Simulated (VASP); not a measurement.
Here is the system:

```
CELL_PARAMETERS angstrom
      2.69296     0.00000     0.00000
      0.00000     2.69296     0.00000
      0.00000     0.00000     3.71525
ATOMIC_POSITIONS crystal
  Co 0.00000 0.00000 0.00000
  Pt 0.50000 0.50000 0.50000
```
Starting moments (μB, in the order of the record's atoms Co Pt): 1.9 0.4.

The numbers are results of PBE GGA, VASP's PBE PAW potentials (set 64) (plane waves; VASP), not measurements. Settings: 480 eV cut-off, 12×12×10 Γ-centred mesh, first-order Methfessel-Paxton smearing of 0.10 eV, potentials Co Pt.

Each row applies one change to this cell, which was relaxed at other settings and keeps the small stress of the first row; at a fixed cut-off the stress holds a Pulay part, so it need not integrate to ΔE exactly. Stress is in GPa, positive when the cell is compressed.

| change | ΔE (meV/atom) | σxx | σyy | σzz | largest shear component, with its sign (GPa) | largest force (eV/Å) | moment (μB) |
|---|---|---|---|---|---|---|---|
| none | 0.0 | 0.36 | 0.36 | 0.06 | 0.00 | 0.000 | 2.28 |
| atom 2 (Pt) moved by -0.100 Å along x | 9.4 | 0.65 | 0.77 | 0.90 | 0.00 | 0.382 | 2.28 |
| biaxial strain of -3.0 % in the xz plane | 45.5 | 21.73 | 9.65 | 16.72 | 0.00 | 0.000 | 2.21 |
| isotropic strain of -2.0 % | 37.7 | 16.25 | 16.25 | 15.05 | 0.00 | 0.000 | 2.19 |
| uniaxial strain of -0.5 % along z | 0.3 | 1.20 | 1.20 | 1.55 | 0.00 | 0.000 | 2.28 |
| atom 2 (Pt) moved by 0.150 Å along z | 41.3 | 2.99 | 2.99 | 2.54 | 0.00 | 1.108 | 2.30 |
| atom 2 (Pt) moved by -0.050 Å along y | 2.3 | 0.48 | 0.44 | 0.27 | 0.00 | 0.188 | 2.28 |
| biaxial strain of +4.0 % in the xy plane | 57.4 | -15.77 | -15.77 | -10.11 | 0.00 | 0.000 | 2.43 |

Failed runs are left out, and for metals the shear rows, which the mesh's noise covers.

The compound is CoPt in the L1_0 structure. The spin order is the one that the start imposed; others were not tried in this run.
